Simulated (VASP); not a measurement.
Level of theory: LDA (Ceperley-Alder, Perdew-Zunger), VASP's LDA PAW potentials (set 64) (plane waves; VASP 6.6.1).

VASP input:

### POSCAR
```
Ti2Co
1
    0.0000000000     3.3650000000     3.3650000000
    3.3650000000     0.0000000000     3.3650000000
    3.3650000000     3.3650000000     0.0000000000
Co Ti
2 4
Direct
  0.0000000000   0.0000000000   0.0000000000
  0.2500000000   0.2500000000   0.2500000000
  0.6250000000   0.6250000000   0.6250000000
  0.1250000000   0.6250000000   0.6250000000
  0.6250000000   0.6250000000   0.1250000000
  0.6250000000   0.1250000000   0.6250000000
```

INCAR:
```
ENCUT = 300
ISIF = 2   # forces and stress, cell fixed
MAGMOM = 2*3.0 4*0.0
LASPH = .TRUE.
ISPIN = 2
PREC = Accurate
LREAL = .FALSE.   # projection in real space or not
SYSTEM = Ti2Co
EDIFF = 1E-6   # SCF stop (eV)
ALGO = Normal
LCHARG = .FALSE.
LORBIT = 11
NELM = 100
LWAVE = .FALSE.
ISMEAR = -1
LMAXMIX = 4   # l cut-off of mixed one-centre charges
SIGMA = 0.1   # width (eV)
```

KPOINTS:
```
Automatic mesh
0
Gamma
6 6 6
0 0 0
```

POTCAR, in this order: Co Ti_sv (LDA.64 set). Program: vasp_std.

Output

OSZICAR:
```
       N       E                     dE             d eps       ncg     rms          rms(c)
DAV:   1     0.663039234832E+03    0.66304E+03   -0.22809E+04  2832   0.146E+03
DAV:   2     0.420822664676E+02   -0.62096E+03   -0.60307E+03  2688   0.470E+02
DAV:   3    -0.452224291300E+02   -0.87305E+02   -0.81791E+02  4398   0.160E+02
DAV:   4    -0.564247158962E+02   -0.11202E+02   -0.11041E+02  4288   0.517E+01
DAV:   5    -0.569053671071E+02   -0.48065E+00   -0.48021E+00  4206   0.110E+01    0.413E+01
DAV:   6    -0.127488169633E+03   -0.70583E+02   -0.42884E+02  3180   0.207E+02    0.104E+02
DAV:   7    -0.616998291401E+02    0.65788E+02   -0.13966E+02  3230   0.725E+01    0.308E+01
DAV:   8    -0.476509172886E+02    0.14049E+02   -0.37749E+01  3832   0.454E+01    0.825E+00
DAV:   9    -0.481054774951E+02   -0.45456E+00   -0.43997E+00  3786   0.106E+01    0.663E+00
DAV:  10    -0.480245610089E+02    0.80916E-01   -0.32601E-01  3862   0.445E+00    0.390E+00
DAV:  11    -0.481131934614E+02   -0.88632E-01   -0.18521E-01  3426   0.372E+00    0.348E+00
DAV:  12    -0.480482182236E+02    0.64975E-01   -0.16512E-01  3864   0.367E+00    0.509E-01
DAV:  13    -0.480494629231E+02   -0.12447E-02   -0.11757E-02  3954   0.768E-01    0.648E-01
DAV:  14    -0.480498786049E+02   -0.41568E-03   -0.20070E-03  3800   0.350E-01    0.397E-01
DAV:  15    -0.480503439916E+02   -0.46539E-03   -0.95885E-04  3788   0.237E-01    0.318E-01
DAV:  16    -0.480508190272E+02   -0.47504E-03   -0.30077E-03  3660   0.422E-01    0.127E-01
DAV:  17    -0.480514579857E+02   -0.63896E-03   -0.53432E-03  3936   0.581E-01    0.161E-01
DAV:  18    -0.480515656832E+02   -0.10770E-03   -0.20744E-03  3676   0.328E-01    0.126E-01
DAV:  19    -0.480515704168E+02   -0.47335E-05   -0.19530E-04  2996   0.830E-02    0.675E-02
DAV:  20    -0.480515773815E+02   -0.69648E-05   -0.55727E-05  3228   0.687E-02    0.186E-02
DAV:  21    -0.480515797225E+02   -0.23410E-05   -0.53549E-05  3136   0.579E-02    0.120E-02
DAV:  22    -0.480515793533E+02    0.36925E-06   -0.20685E-05  3102   0.322E-02    0.110E-02
DAV:  23    -0.480515799379E+02   -0.58457E-06   -0.24355E-05  3076   0.412E-02    0.513E-03
DAV:  24    -0.480515798901E+02    0.47735E-07   -0.82965E-07  1634   0.807E-03
   1 F= -.48051580E+02 E0= -.47893915E+02  d E =-.315329E+00  mag=    -0.0007
```

### OUTCAR
```
------------------------ aborting loop because EDIFF is reached ----------------------------------------
  FORCE on cell =-STRESS in cart. coord.  units (eV):
  Direction    XX          YY          ZZ          XY          YZ          ZX
  --------------------------------------------------------------------------------------
  Total        4.6755426      4.6755426      4.6755426     -0.0000000      0.0000000      0.0000000
  in kB       98.3008777     98.3008777     98.3008777     -0.0000000      0.0000000      0.0000000
  external PRESSURE =      98.3008777 kB  Pullay stress =       0.0000000 kB
  volume of cell :       76.21
      direct lattice vectors                 reciprocal lattice vectors
     0.000000000  3.365000000  3.365000000    -0.148588410  0.148588410  0.148588410
     3.365000000  0.000000000  3.365000000     0.148588410 -0.148588410  0.148588410
     3.365000000  3.365000000  0.000000000     0.148588410  0.148588410 -0.148588410
 POSITION                                       TOTAL-FORCE (eV/Angst)
 -----------------------------------------------------------------------------------
      0.00000      0.00000      0.00000         0.000000      0.000000      0.000000
      1.68250      1.68250      1.68250        -0.000000     -0.000000     -0.000000
      4.20625      4.20625      4.20625         0.000000      0.000000     -0.000000
      4.20625      2.52375      2.52375         0.000000      0.000000     -0.000000
      2.52375      2.52375      4.20625         0.000000      0.000000     -0.000000
      2.52375      4.20625      2.52375         0.000000      0.000000     -0.000000
 -----------------------------------------------------------------------------------
    total drift:                                0.000000     -0.000000      0.000000
  FREE ENERGIE OF THE ION-ELECTRON SYSTEM (eV)
  ---------------------------------------------------
  free  energy   TOTEN  =       -48.0515798901 eV

  energy  without entropy=      -47.7362509313  energy(sigma->0) =      -47.89391541

 total charge

# of ion       s       p       d       tot
------------------------------------------
    1        0.460   0.449   7.227   8.136
    2        0.460   0.449   7.227   8.136
    3        2.291   6.150   2.349  10.791
    4        2.291   6.150   2.349  10.791
    5        2.291   6.150   2.349  10.791
    6        2.291   6.150   2.349  10.791
--------------------------------------------------
tot         10.084  25.499  23.851  59.434

 magnetization (x)

# of ion       s       p       d       tot
------------------------------------------
    1        0.000  -0.000  -0.000  -0.000
    2        0.000  -0.000  -0.000  -0.000
    3        0.000   0.000  -0.000  -0.000
    4        0.000   0.000  -0.000  -0.000
    5        0.000   0.000  -0.000  -0.000
    6        0.000   0.000  -0.000  -0.000
--------------------------------------------------
tot          0.000   0.000  -0.000  -0.000
```
(Selected blocks of OUTCAR.)

At this cut-off the stress carries a Pulay error, which pulls relaxed volumes low.

The structure follows a Crystallography Open Database entry listed as Ti2Co, but should be read as hypothetical: it is a cubic Laves (C15) cell with Ti on the small site, only 2.38 Å from its Ti neighbours. Real Ti2Co has the much larger Ti2Ni-type cell, and the Laves phase of this system is TiCo2, so the entry probably has the two elements swapped. The high pressure belongs to this squeezed arrangement, not to real Ti2Co. The cell was not relaxed at this level.
